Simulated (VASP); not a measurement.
Data:

```xyz
12
Lattice="4.7061 0.0000 0.0000 0.0000 4.7061 0.0000 0.0000 0.0000 35.3512" Properties=species:S:1:pos:R:3 pbc="T T T"
Sn     1.1765     2.3531     8.4939
Sn     1.1765     0.0000    10.2037
Sn     3.5296     0.0000    11.8617
Sn     3.5296     2.3531    13.5200
Sn     1.1765     2.3531    15.1732
Sn     1.1765     0.0000    16.8473
Sn     3.5296     0.0000    18.5039
Sn     3.5296     2.3531    20.1780
Sn     1.1765     2.3531    21.8312
Sn     1.1765     0.0000    23.4895
Sn     3.5296     0.0000    25.1475
Sn     3.5296     2.3531    26.8574
```

The numbers are results of PBE GGA, VASP's PBE PAW potentials (set 64) (plane waves; VASP 6.6.1), not measurements. Numerical set-up: PREC = Normal, 400 eV cut-off, 6×6×1 Γ-centred mesh, first-order Methfessel-Paxton smearing of 0.10 eV, potentials Sn_d.

Unless said otherwise, spin-orbit coupling is left out, though it shifts the bands of the heavy elements here.

Q: Predict the energy per atom (σ→0), band gap (on the k-mesh) with the smallest direct gap where there is one.

A: 
The band gap (on the k-mesh) comes out as none (metal, semimetal or under 0.01 eV) and the energy per atom (σ→0) comes out as -351.1 kJ/mol-atom.

Only differences to runs with the same potentials and settings are physical.

The cell is a thin slab with vacuum, built from Sn (diamond, grey tin, stable below 13 °C): (100) face. It is the unreconstructed 1×1 face, run without spin polarisation: the small cell keeps surface atoms from pairing into dimers as on the real surface, so their dangling bonds remain.
